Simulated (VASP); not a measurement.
Given:

```xyz
3
Lattice="0.0000 2.5105 2.5105 2.5105 0.0000 2.5105 2.5105 2.5105 0.0000" Properties=species:S:1:pos:R:3 pbc="T T T"
Hf     0.0000     0.0000     0.0000
O      1.2552     1.2552     1.2552
O      3.7657     3.7657     3.7657
```

These are PBEsol GGA, VASP's PBE PAW potentials (set 64) (plane waves; VASP) values and carry that method's errors. Settings: 600 eV cut-off, 10×10×10 Γ-centred mesh, Gaussian smearing of 0.050 eV, potentials Hf_pv O.

Stress in GPa, positive for a compressed cell; the cube axes lie along x, y and z, and the ions stay on their sites.

| strain | σxx | σyy | σzz |
|---|---|---|---|
| none | -0.34 | -0.34 | -0.34 |
| εzz = +0.5 % | -0.88 | -0.88 | -3.28 |
| εzz = -0.5 % | 0.22 | 0.22 | 2.67 |
| εzz = +1.0 % | -1.39 | -1.39 | -6.16 |
| εzz = -1.0 % | 0.80 | 0.80 | 5.74 |
| εzz = +1.5 % | -1.87 | -1.87 | -8.98 |
| εzz = -1.5 % | 1.41 | 1.41 | 8.89 |
| εzz = +2.0 % | -2.34 | -2.34 | -11.73 |
| εzz = -2.0 % | 2.05 | 2.05 | 12.10 |

Problem. Fit C11 and C12 to these rows, and predict the stress for εzz = -3.0 %.

Solution. Least squares on Δσ_i = −C11 ε_i − C12 (ε_j + ε_k) over all components shown gives C11 = 596 GPa and C12 = 110 GPa, and so σxx, σyy, σzz = 2.95, 2.95, 17.53 GPa. The run gave 3.40, 3.40, 18.77 GPa; the difference holds the non-linear terms and numerical noise.

Left out are shears, moved atoms, failed runs and, from the fit, strains over 2.5 %.

The compound is HfO2 in the fluorite structure, the high-temperature cubic form, which is unstable at 0 K; the monoclinic form is the stable one.
